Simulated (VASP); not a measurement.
# Ti7Cu5Ni4Ag4 in VASP: notebook, part 2 of 2

VASP 6.6.1.

## (4) Single point, PBE

File INCAR:

```
SYSTEM = Ti7Cu5Ni4Ag4
PREC     = Accurate       ! precision mode
ENCUT    = 400            ! plane-wave cutoff, eV
EDIFF    = 1E-6           ! SCF threshold, eV
ISMEAR   = -1             ! smearing method
SIGMA    = 0.05           ! smearing width, eV
LREAL    = Auto         
LASPH    = .True.         ! aspherical terms in the spheres
NELM     = 120            ! most SCF steps
ALGO     = Normal         ! electronic algorithm
ISIF     = 2              ! what is computed and relaxed
LWAVE    = .False.        ! write WAVECAR
LCHARG   = .True.         ! write CHGCAR
GGA      = PE             ! functional
LELF     = .True.         ! ELF
LVHAR    = .True.       
NBANDS   = 128            ! bands
ISYM     = -1           
GGA_COMPAT= .False.
```

File KPOINTS:

```
explicit points
1
Reciprocal
  0.25000000   0.25000000   0.25000000 1
```

File POSCAR:

```
Ti7Cu5Ni4Ag4
1.0
    6.7185500000      0.1110650000      0.1315620000
    0.1110650000      6.6664200000      0.2049450000
    0.1315620000      0.2049450000      6.4951710000
Ti Cu Ni Ag
7 5 4 4
Direct
    0.6608546964      0.1664950798      1.0082463264
    0.9310690576      0.8896605160      0.8986321096
    0.3452782078      0.8606616184      0.1299365656
    0.0137044220      0.5945735043      0.1869829373
    0.2535572125      0.6480399212      0.7832705196
    0.2442799124      0.1019014782      0.7830491064
    0.8547222277      0.1618944049      0.5582628364
    0.5874653454      0.9360030601      0.7070318452
    0.6601757463      0.4221995194      0.3137049476
    0.4528938190      0.0878091865      0.4050083254
    0.5242897016      0.3826720346      0.6586853030
    0.0425482328      0.1212208798      0.1768380934
    0.9985647139      0.3578388772      0.8874193675
    0.4416564447      0.6991342932      0.4830934732
    0.8798283751      0.6321451921      0.6221010999
    0.1049794940      0.9027370923      0.4892866153
    0.6520639351      0.6030435981      0.9454615428
    0.7489284034      0.8701218570      0.2938081780
    0.3321977775      0.3720489005      0.0917134952
    0.1852265607      0.4059686159      0.4960185013
```

Potentials or basis: VASP PAW PBE potentials, release 64 (Ti_sv, Cu, Ni, Ag).

Launch:

```
cat potpaw_PBE.64/Ti_sv/POTCAR potpaw_PBE.64/Cu/POTCAR potpaw_PBE.64/Ni/POTCAR potpaw_PBE.64/Ag/POTCAR > POTCAR
mpirun -np 1 vasp_std > vasp.out
```

OUTCAR:

```text
SYSTEM = Ti7Cu5Ni4Ag4
   PREC = Accurate
   ENCUT = 400
   EDIFF = 1E-6
   ISMEAR = -1
   LREAL = Auto
   LASPH = .True.
   NELM = 120
   ISIF = 2
   GGA = PE
   ISYM = -1

 ion  position               nearest neighbor table
   1  0.661  0.166  0.008-  19 2.62   8 2.64   2 2.66  18 2.69   9 2.70  13 2.71  11 2.78  12 2.83
                            17 2.91
   2  0.931  0.890  0.899-  12 2.60  15 2.60   6 2.63   1 2.66   8 2.67   4 2.69  17 2.72   5 2.76
                            18 2.80   7 2.83  16 2.86
   3  0.345  0.861  0.130-  10 2.56  14 2.57  12 2.65   6 2.78  16 2.81   5 2.84   4 2.89  17 2.91
                            18 2.96
   4  0.014  0.595  0.187-  13 2.59  20 2.59  18 2.62  19 2.64   2 2.69   9 2.75   3 2.89  17 2.94
                            15 2.96
   5  0.254  0.648  0.783-  14 2.30  20 2.61  11 2.63  13 2.67  16 2.68  19 2.69   2 2.76  15 2.77
                             3 2.84  17 2.92
   6  0.244  0.102  0.783-  13 2.44   8 2.57  16 2.61   2 2.63  20 2.70  11 2.76   3 2.78  10 2.78
                            12 2.86  19 2.87
   7  0.855  0.162  0.558-  16 2.42   8 2.51   9 2.63  11 2.70  12 2.76  13 2.80  20 2.80  18 2.80
                             2 2.83
   8  0.587  0.936  0.707-  10 2.35  14 2.47   7 2.51   6 2.57   1 2.64  17 2.66   2 2.67  15 2.84
                            18 2.91
[... 178 lines left out ...]
      6     -48.3043      2.00000
[... 115 lines left out ...]
    122       9.5628      0.00000
    123       9.6535      0.00000
 [bands above 123 left out]

------------------------ aborting loop because EDIFF is reached ----------------------------------------

  FORCE on cell =-STRESS in cart. coord.  units (eV):
  Direction    XX          YY          ZZ          XY          YZ          ZX
  --------------------------------------------------------------------------------------
  -------------------------------------------------------------------------------------
  Total        5.4167209      2.9382312      7.2200236     -3.7341571     -3.4505738      1.2426283
  in kB       29.8808543     16.2084885     39.8286116    -20.5991425    -19.0347806      6.8548477
  external PRESSURE =      28.6393181 kB  Pullay stress =       0.0000000 kB

 VOLUME and BASIS-vectors are now :
 -----------------------------------------------------------------------------
  energy-cutoff  :      400.00
  volume of cell :      290.44
      direct lattice vectors                 reciprocal lattice vectors
     6.718550000  0.111065000  0.131562000     0.148938762 -0.002390948 -0.002941365
     0.111065000  6.666420000  0.204945000    -0.002390948  0.150189586 -0.004690569
     0.131562000  0.204945000  6.495171000    -0.002941365 -0.004690569  0.154168117

 POSITION                                       TOTAL-FORCE (eV/Angst)
 -----------------------------------------------------------------------------------
      4.45956      1.18501      0.17463         0.487676      0.193447     -0.551271
      6.47247      6.21843      6.14159         0.499342     -0.455554     -0.538462
      2.43245      5.80251      1.06577        -0.091450     -0.059608      0.272131
      0.18271      4.00352      1.33814        -0.373700     -0.291030      0.030403
      1.87856      4.50879      5.25365        -1.173577      0.727739      0.457674
      1.75554      0.86693      5.13906         0.366221      0.092210     -0.144716
[... 12 lines left out ...]
      2.28528      2.53593      0.71565         0.274073     -0.260989      0.286265
      1.35480      2.82859      3.32929        -0.173314     -0.653325     -0.439660
 -----------------------------------------------------------------------------------
    total drift:                               -0.001081     -0.000942     -0.004715

  FREE ENERGIE OF THE ION-ELECTRON SYSTEM (eV)
  ---------------------------------------------------
  free  energy   TOTEN  =      -105.2320772601 eV

  energy  without entropy=     -105.0316882958  energy(sigma->0) =     -105.13188278
```

It took 3.8 min on 1 thread of Intel Xeon 6975P-C (Granite Rapids), shared host; peak memory 0.31 GiB.

What came out:

| Quantity | Value |
| --- | --- |
| Free energy | -105.2321 eV |
| Pressure | 2.9 GPa |
| Largest force | 1.455 eV/Å |
| Band gap on the k mesh | zero (an odd number of electrons rules out a gap without spin polarisation) |

Forces on the atoms (eV/Å):
```
Ti   0.488  0.193 -0.551
Ti   0.499 -0.456 -0.538
Ti  -0.091 -0.060  0.272
Ti  -0.374 -0.291  0.030
Ti  -1.174  0.728  0.458
Ti   0.366  0.092 -0.145
Ti   0.111  0.489  0.253
Cu  -0.065 -0.758  0.594
Cu   0.146  0.394  0.105
Cu  -0.742  0.983 -0.083
Cu   0.809 -0.763  0.589
Cu  -0.016  0.207  0.478
Ni  -0.744  0.309 -0.831
Ni   0.503  0.356 -0.597
Ni  -0.053 -0.078 -0.413
Ni   0.495 -0.087 -0.063
Ag  -0.140 -0.040  0.233
Ag  -0.119 -0.306  0.363
Ag   0.274 -0.261  0.286
Ag  -0.173 -0.653 -0.440
```

Stress tensor (GPa, compression positive):
```
 2.99 -2.06  0.69
-2.06  1.62 -1.90
 0.69 -1.90  3.98
```

Levels at points of the mesh, in eV from the Fermi level:
| k point | band 107 | band 108 | band 109 | band 110 | band 111 | band 112 | band 113 | band 114 | band 115 | band 116 |
| --- | --- | --- | --- | --- | --- | --- | --- | --- | --- | --- |
| (0.25, 0.25, 0.25) | -0.50 | -0.42 | -0.31 | -0.23 | -0.06 | 0.02 | 0.03 | 0.20 | 0.35 | 0.48 |

Caveat: the atoms stand as in a frame of molecular dynamics. Spin polarisation is off, so any magnetic state and its effect on volume and gap are missing.

## (5) Summary

| cell | gap on the mesh (eV) | pressure (GPa) | largest force (eV/Å) |
| --- | --- | --- | --- |
| as given, atomic positions A | none | 2.8 | 1.73 |
| as given, atomic positions B | none | 2.4 | 1.09 |
| as given, atomic positions C | none | 2.9 | 1.45 |

Alike in all rows: task single point; level PBE; potentials or basis VASP PAW PBE potentials, release 64 (Ti_sv, Cu, Ni, Ag); no spin polarisation; k mesh 1 × 1 × 1, shifted; cutoff (eV) 400; smearing fermi-dirac 0.05 eV.

Caveats: the atoms stand as in a frame of molecular dynamics.

Total energies depend on the potentials used, so only differences within one code and one set of settings carry meaning.
